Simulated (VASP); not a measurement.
VASP runs on LiBr (space group Fm-3m) share one base input (PBE GGA, plane waves, VASP's PBE PAW potentials (set 64)) and change the settings named in each case.

File KPOINTS:
```
Automatic mesh
0
Gamma
10 10 10
0 0 0
```

### INCAR
```
SYSTEM = LiBr
PREC = Accurate
ENCUT = 400
EDIFF = 1E-6
NELM = 100
ALGO = Normal
LREAL = .FALSE.
LASPH = .TRUE.
ISMEAR = -1
SIGMA = 0.02
GGA = PE
LMAXMIX = 4
LWAVE = .FALSE.
LCHARG = .FALSE.
ISIF = 2
```

**POSCAR**
```
LiBr
1
    0.0000000000     2.7599910000     2.7599910000
    2.7599910000     0.0000000000     2.7599910000
    2.7599910000     2.7599910000     0.0000000000
Li Br
1 1
Direct
  0.0000000000   0.0000000000   0.0000000000
  0.5000000000   0.5000000000   0.5000000000
```

POTCAR, in this order: Li_sv Br (PBE.64 set). Program: vasp_std.

```csv
change,E (eV/atom),P (GPa),gap on the mesh (eV)
base run,-3.3456,-0.92,5.02
GGA = PS,-3.4865,-2.22,4.84
"GGA_COMPAT = .FALSE., LNONCOLLINEAR = .TRUE., LSORBIT = .TRUE., MAGMOM = 0.0 0.0 0.0 0.0 0.0 0.0, program vasp_ncl",-3.3581,-0.92,4.84
KPOINTS 4×4×4 Γ-centred mesh,-3.3405,-0.79,5.02
```
 Energies of different potentials or functionals have different zeros.

The structure comes from a computed database's LiBr entry; how it stands against other phases isn't given here. The cell was not relaxed at this level. The 400 eV cutoff is low for the Li_sv potential, so the pressures include a Pulay stress from the incomplete basis and don't by themselves show how far the cell is from equilibrium.
